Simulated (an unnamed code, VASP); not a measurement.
## Cross-check of Al3GaN4 (ordered alloy, x = 0.25, built in the cubic cell of 8 atoms (invented)) between VASP and the unnamed code

Aim: how closely do two programs agree when they are given the same cell, functional and k mesh? The cell is generated by rule, not measured, and may not be a known phase. The cell is taken from a series of runs on this material, whose earlier steps may have relaxed, scaled, displaced or heated it; both programs get it as it stands.

Calculated with the unnamed code; plane waves, with VASP 6.6.1 beside it; r2SCAN.

### Step 1. Starting point

It takes space group P-43m (No. 215, cubic). Conventional cell: a = 4.401 Å, b = 4.401 Å, c = 4.401 Å, α = 90.00°, β = 90.00°, γ = 90.00°. Ga has 4 N at 1.95 Å nearest. Nearest to Al lie 4 N at 1.89 Å. Nearest to N lie 3 Al at 1.89 Å and 1 Ga at 1.95 Å. Farther neighbours and most contacts between anions are not listed.

As a file:

```xyz
8
Lattice="4.4009 0.0000 0.0000 0.0000 4.4009 0.0000 0.0000 0.0000 4.4009" Properties=species:S:1:pos:R:3 pbc="T T T"
Ga    0.0000    0.0000    0.0000
Al    0.0000    2.2005    2.2005
Al    2.2005    0.0000    2.2005
Al    2.2005    2.2005    0.0000
N     1.1247    1.1247    1.1247
N     1.1247    3.2763    3.2763
N     3.2763    1.1247    3.2763
N     3.2763    3.2763    1.1247
```

### Step 2. The unnamed code: relaxation of cell and atoms, r2SCAN

The unnamed code runs on its PAW soft_1 files.

The relaxed volume is the usual yardstick between codes: in a stiff, nearly cubic crystal its relative difference is about their pressure difference at one cell divided by the bulk modulus.

Contents of input.yaml:

```yaml
crystal:
  lattice:
    - [4.4009275148, 0.0, 0.0]
    - [0.0, 4.4009275148, 0.0]
    - [0.0, 0.0, 4.4009275148]
  atoms:
    - { symbol: Ga, position: [0.0, 0.0, 0.0] }
    - { symbol: Al, position: [0.0, 0.5, 0.5] }
    - { symbol: Al, position: [0.5, 0.0, 0.5] }
    - { symbol: Al, position: [0.5, 0.5, 0.0] }
    - { symbol: "N", position: [0.2555490379, 0.2555490379, 0.2555490379] }
    - { symbol: "N", position: [0.2555490379, 0.7444509621, 0.7444509621] }
    - { symbol: "N", position: [0.7444509621, 0.2555490379, 0.7444509621] }
    - { symbol: "N", position: [0.7444509621, 0.7444509621, 0.2555490379] }
kpoints:
  mp_grid: { grid: [4, 4, 4] }
hamiltonian:
  xc: r2scan
  pseudopotentials: { kind: paw, paw: { folder: soft_1 } }
scf:
  occupations: { method: fixed }
output:
  forces: true
  stress: true
  eigenvalues: true
basis:
  ecutwfc: 600.0
relax:
  adjacent_minimum: "off"
  f_tol: 0.001
  max_steps: 60
  cell: { stress_tol: 0.01 }
```

Run with:

```sh
$ dft run input.yaml --threads 4 --pin off --max-ram 9216MiB --backend cpu --events-out ev --progress --plain --runs-dir out
```

Numbers of over 12 decimals in the logs are rounded to 6 here.

Output:

```text
Engine: dft, aarch64-unknown-linux-gnu
Pseudopotentials: kind: paw
Pseudopotential: Ga, paw, valence charge 13, recommended cutoff 500 eV (meta_gga), soft_1/Ga.paw
Pseudopotential: Al, paw, valence charge 3, recommended cutoff 500 eV (meta_gga), soft_1/Al.paw
Pseudopotential: N, paw, valence charge 5, recommended cutoff 500 eV (meta_gga), soft_1/N.paw
Functional definition: r2SCAN
  parameter k0 = 0.174
  parameter k1 = 0.065
  parameter a1 = 4.9479
  exchange = r2scan_x(k0 = k0, k1 = k1, a1 = a1)
  correlation = r2scan_c
Crystal: 8 atoms, lattice volume = 85.238 Å³
Basis set: ecut = 600 eV, 2897 PW (Γ), exchange–correlation on 144×144×144 points (64 copies of the dense FFT grid, shifted against one another)
Bands: 29, of which v1, the nominal top of the filled ones, is band 21 counted from 1 (20 counted from 0)
Symmetry: 24 space group operations
Space group: P-43m (ITA 215), of the structure as read, at distance tolerance 4.4e-5 Å
k-points: 10 of 64 (time reversal used)
Non-local potential: Ga, projectors of the file, l = 0: 2, l = 1: 2, l = 2: 3, l = 3: 1
Non-local potential: Al, projectors of the file, l = 0: 2, l = 1: 2, l = 2: 1
Non-local potential: N, projectors of the file, l = 0: 2, l = 1: 2, l = 2: 1
PAW form: soft (Blöchl's): semilocal exchange-correlation on the pseudo side does not see the compensation charge
PAW frozen core: Ga, regenerated for the run's functional (the file was generated under x = pbe(κ = 0.804, μ = 0.219515), c = pbe(β = 0.066725))
PAW frozen core: Al, regenerated for the run's functional (the file was generated under x = pbe(κ = 0.804, μ = 0.219515), c = pbe(β = 0.066725))
PAW frozen core: N, regenerated for the run's functional (the file was generated under x = pbe(κ = 0.804, μ = 0.219515), c = pbe(β = 0.066725))
PAW one-centre angular grid: Ga, 590 points (default); XC on 160 Gauss nodes
PAW one-centre angular grid: Al, 302 points (default); XC on 160 Gauss nodes
PAW one-centre angular grid: N, 302 points (default); XC on 160 Gauss nodes
Initial density: superposition of atomic densities (chi_scale 0.1, normalization cell, long waves kept (reshape's long-wave potential 0.05 eV rms))
Initial wavefunctions: pseudopotential atomic-orbital guess
Functional: x = r2scan, c = r2scan; τ floored in thin density (d = 2e-4 eV/Å³)
SCF iter   1: F=—  HF=-6965.161449 eV  |F-HF|=—  |Δ(HF+E_count)|=         —  Δρ=1.33e-1  dr2=1.57e1  dr2_τ=1.80e0  ethr=3.10e-3  ⟨swp⟩=4.9  Hψ=1099  notcnv=0  defer=50
preconditioner: auto → Resta (q_TF=auto, 2.425 Å⁻¹)  ε∞=3.4  [insulator: Δε(μ)=4.777 eV  Ē_g=16.916 eV  n_scr=18 (ndim 8)  ℏωp=26.1 eV  f_vac=0.000  ε∞_Penn≈3.4]
SCF iter   2: F=—  HF=-6961.425265 eV  |F-HF|=—  |Δ(HF+E_count)|=    3.74e0  Δρ=5.03e-2  dr2=1.38e0  dr2_τ=3.10e-1  ethr=3.10e-3  ⟨swp⟩=3.0  Hψ=657  notcnv=0  defer=44
SCF iter   3: F=—  HF=-6961.683489 eV  |F-HF|=—  |Δ(HF+E_count)|=   2.58e-1  Δρ=2.26e-2  dr2=3.04e-1  dr2_τ=1.73e-2  ethr=3.10e-3  ⟨swp⟩=3.0  Hψ=408  notcnv=0  defer=42
SCF iter   4: F=—  HF=-6961.696216 eV  |F-HF|=—  |Δ(HF+E_count)|=   1.27e-2  Δρ=3.52e-3  dr2=5.07e-3  dr2_τ=4.54e-4  ethr=7.24e-4  ⟨swp⟩=3.0  Hψ=498  notcnv=0  defer=43
SCF iter   5: F=—  HF=-6961.698017 eV  |F-HF|=—  |Δ(HF+E_count)|=   1.80e-3  Δρ=9.22e-4  dr2=8.13e-4  dr2_τ=3.72e-5  ethr=1.21e-5  ⟨swp⟩=2.0  Hψ=456  notcnv=0  defer=53
SCF iter   6: F=—  HF=-6961.697714 eV  |F-HF|=—  |Δ(HF+E_count)|=   3.03e-4  Δρ=3.59e-4  dr2=1.27e-4  dr2_τ=3.85e-6  ethr=1.93e-6  ⟨swp⟩=2.0  Hψ=482  notcnv=0  defer=53
SCF iter   7: F=—  HF=-6961.697695 eV  |F-HF|=—  |Δ(HF+E_count)|=   1.90e-5  Δρ=6.84e-5  dr2=2.65e-6  dr2_τ=1.09e-7  ethr=3.02e-7  ⟨swp⟩=2.0  Hψ=468  notcnv=0  defer=47
SCF iter   8: F=—  HF=-6961.697701 eV  |F-HF|=—  |Δ(HF+E_count)|=   5.71e-6  Δρ=1.48e-5  dr2=2.26e-7  dr2_τ=3.09e-9  ethr=6.31e-9  ⟨swp⟩=2.0  Hψ=487  notcnv=0  defer=39
SCF iter   9: F=-6961.697701 eV  HF=-6961.697701 eV  |F-HF|=2.43e-9  |Δ(HF+E_count)|=   6.13e-8  Δρ=2.74e-6  dr2=3.07e-9  dr2_τ=2.41e-10  ethr=2.38e-10  ⟨swp⟩=13.5  Hψ=1547  notcnv=0
SCF 1 converged in 9 iterations: F = -6961.697701 eV  dr2 = 3.07e-9
  greatest PAW one-centre occupation: 0.994 electrons in one spin orbital (limit 2), on the Ga atom at site 0 (counted from 0), in its partial waves of l = 2
relax step   1: F+E_penalty+E_count = -6961.69770110 eV  Δ(F+E_penalty+E_count) = +0.000e0 eV  max|allowed force component| = 8.483e-5 eV/Å  Δτ_max = 0.0000 Å  P = +0.001 GPa  Ω = 85.238 Å³  (9 SCF iters, dr2 threshold 1.00e-7 eV, accepted)
Initial density: handed on by an earlier stage of this run
Initial wavefunctions: pseudopotential atomic-orbital guess (no wavefunctions were taken with the density)
iter 1 solved again at ethr=4.90e-8 eV; its pass at ethr=3.10e-3 eV (dr2=2.06e-5 eV) is discarded
SCF iter   1: F=—  HF=-6961.697704 eV  |F-HF|=—  |Δ(HF+E_count)|=         —  Δρ=2.74e-6  dr2=3.08e-9  dr2_τ=2.27e-10  ethr=4.90e-8  ⟨swp⟩=3.0  Hψ=1909  notcnv=0  defer=52
eigensolver tolerance schedule: the retry pair's looser diagonalisation over-reported the residual by 6671.59 of it (diagonalisation noise at 0.12 of the residual, at the tolerance the schedule requests for it); recorded, not acted on — ethr = c·dr2/N_el stays at c = 1.0e-1
preconditioner: auto → Resta (q_TF=auto, 2.425 Å⁻¹)  ε∞=3.7  [insulator: Δε(μ)=4.001 eV  Ē_g=15.798 eV  n_scr=18 (ndim 8)  ℏωp=26.1 eV  f_vac=0.000  ε∞_Penn≈3.7]
SCF iter   2: F=—  HF=-6961.697701 eV  |F-HF|=—  |Δ(HF+E_count)|=   3.26e-6  Δρ=1.93e-6  dr2=1.55e-9  dr2_τ=4.23e-11  ethr=7.34e-12  ⟨swp⟩=2.5  Hψ=474  notcnv=0  defer=43
SCF iter   3: F=—  HF=-6961.697701 eV  |F-HF|=—  |Δ(HF+E_count)|=   1.03e-9  Δρ=3.99e-7  dr2=1.40e-10  dr2_τ=8.84e-12  ethr=3.70e-12  ⟨swp⟩=2.2  Hψ=422  notcnv=0  defer=43
SCF iter   4: F=—  HF=-6961.697701 eV  |F-HF|=—  |Δ(HF+E_count)|=  1.84e-10  Δρ=1.30e-7  dr2=1.31e-11  dr2_τ=2.92e-13  ethr=1.00e-12  ⟨swp⟩=2.2  Hψ=378  notcnv=0  defer=43
SCF iter   5: F=-6961.697701 eV  HF=-6961.697701 eV  |F-HF|=9.09e-13  |Δ(HF+E_count)|=  1.46e-11  Δρ=6.24e-8  dr2=2.65e-12  dr2_τ=2.60e-13  ethr=1.00e-12  ⟨swp⟩=13.4  Hψ=1612  notcnv=0
SCF 2 converged in 5 iterations: F = -6961.697701 eV  dr2 = 2.65e-12
relax step   2: F+E_penalty+E_count = -6961.69770110 eV  Δ(F+E_penalty+E_count) = -4.375e-10 eV  max|allowed force component| = 8.042e-5 eV/Å  Δτ_max = 0.0000 Å  P = +0.001 GPa  Ω = 85.238 Å³  stress off target by 1.42e-3 GPa  SCF on the basis re-selected at this cell (its energy is not comparable with the rows above)  (5 SCF iters)
basis re-selected at this cell: Δ(F+E_penalty+E_count) = -4.375e-10 eV, ΔP = +0.000 GPa vs the last step (what re-selecting the basis moved, of the pressure what is left beyond the Pulay correction that the steps carried, after the strain that the cell walked since its last selection, with what the two solves' SCF thresholds leave and, on support functions, any second-order correction that the steps lacked; it is no  [...]
SCF converged after 5 iterations
Free energy (F): -6961.697701 eV
Harris-Foulkes:  -6961.697701 eV  (|F-HF|=9.09e-13)
Internal energy: -6961.697701 eV  (E = F + TS)
E sigma→0 (E₀):  -6961.697701 eV
Fermi energy:    7.394269 eV
--- Per-component energies (eV) ---
  E_band       = 5.671055
  E_kinetic    = 713.535701
  E_local      = -2495.196929  (includes V_loc(G=0)·N_el)
  E_nonlocal   = 77.993256
  E_hartree    = 1351.422136
  E_xc         = -404.661598
  E_vxc        = -493.555295  (∫ρ·V_xc dr)
  E_paw        = -3956.604165  (= ΣΔE_a)
  E_vpaw       = -526.450616  (= ΣTr[D̂ρ^β])
  E_aug_tail   = 0.000046  (compensation charges beyond the density's cutoff)
  E_vtau       = 26.500664  (kinetic-family band-sum trace: ∫τ·v_τ [+ j·A + Jᵃ·Aᵃ] dr)
  E_ewald      = -2247.234500
  E_core_change = -0.951649  (= ΣΔE_core)
  E_smearing   = -0.000000  (= −TS)
  E_closure    = 0.000000  (closes the sum)
  Σ components = -6961.697701   (vs F -6961.697701, Δ=0.00e0)
--- Forces (eV/Å), atoms counted from 1 ---
  atom   1  Ga     0.00000000    -0.00000000    -0.00000000
  atom   2  Al    -0.00000000     0.00000000     0.00000000
  atom   3  Al    -0.00000000    -0.00000000    -0.00000000
  atom   4  Al    -0.00000000    -0.00000000    -0.00000000
  atom   5  N     -0.00008042    -0.00008042    -0.00008042
  atom   6  N     -0.00008042     0.00008042     0.00008042
  atom   7  N      0.00008042    -0.00008042     0.00008042
  atom   8  N      0.00008042     0.00008042    -0.00008042
  max |Σ_I F_I| component: 8.70e-17 eV/Å
--- Stress (GPa, compression-positive) ---
        0.001421       0.000000       0.000000
       -0.000000       0.001421      -0.000000
        0.000000      -0.000000       0.001421
  P = ⅓ Tr σ = 0.0014 GPa (0.014 kbar)
--- Band table (eV; the first three rows and the last of 10) ---
  k-point 0: bands = [... 17 lower, 5.3574, 7.3943, 7.3943, 7.3943, 11.3957, 11.3957, 11.3957, 11.4772, ... 4 higher]
  k-point 1: bands = [... 17 lower, 5.6082, 6.2446, 7.0644, 7.0644, 12.1761, 12.6248, 12.6248, 12.7798, ... 4 higher]
  k-point 2: bands = [... 17 lower, 6.1396, 6.1396, 6.4455, 6.4455, 13.6501, 13.7064, 14.1727, 14.1727, ... 4 higher]
  k-point 9: bands = [... 17 lower, 6.7601, 7.0295, 7.0295, 7.0295, 13.5989, 15.1847, 15.1847, 15.1847, ... 4 higher]
--- Relaxed structure (1 steps of the walk, 1 accepted, 1 SCFs on fresh bases) ---
  F+E_penalty+E_count = -6961.69770110 eV   max|allowed force component| = 8.042e-5 eV/Å   (the final SCF, on the basis selected at the relaxed cell)
  cell:  # Å, volume = 85.2379 Å³
    - [4.4009275148, 0.0, 0.0]
    - [0.0, 4.4009275148, 0.0]
    - [0.0, 0.0, 4.4009275148]
  atoms:
    - { symbol: Ga, position: [0.0, 0.0, 0.0] }
    - { symbol: Al, position: [0.0, 0.5, 0.5] }
    - { symbol: Al, position: [0.5, 0.0, 0.5] }
    - { symbol: Al, position: [0.5, 0.5, 0.0] }
    - { symbol: N, position: [0.2555490379, 0.2555490379, 0.2555490379] }
    - { symbol: N, position: [0.2555490379, 0.7444509621, 0.7444509621] }
    - { symbol: N, position: [0.7444509621, 0.2555490379, 0.7444509621] }
    - { symbol: N, position: [0.7444509621, 0.7444509621, 0.2555490379] }
```

Run time: 7.7 s. Hardware: 4 threads of Arm Neoverse N1, shared host; peak memory 0.56 GiB.

[end of part 1 of 2]

[Lines on the potential files, build, host, timing and source positions are cut from VASP's logs without a mark.]

[Logs are printed without paths, hosts, clocks, repeated set-up lines and the standing remarks that a program may print on its own settings, such as how far it seeks lower states.]

[Hosts, paths, dates, database ids (printed as entryN), source tags and the programs' standing remarks are cut or masked in the printed files.]

[VASP runs that did not converge can be left out without a line of their own.]
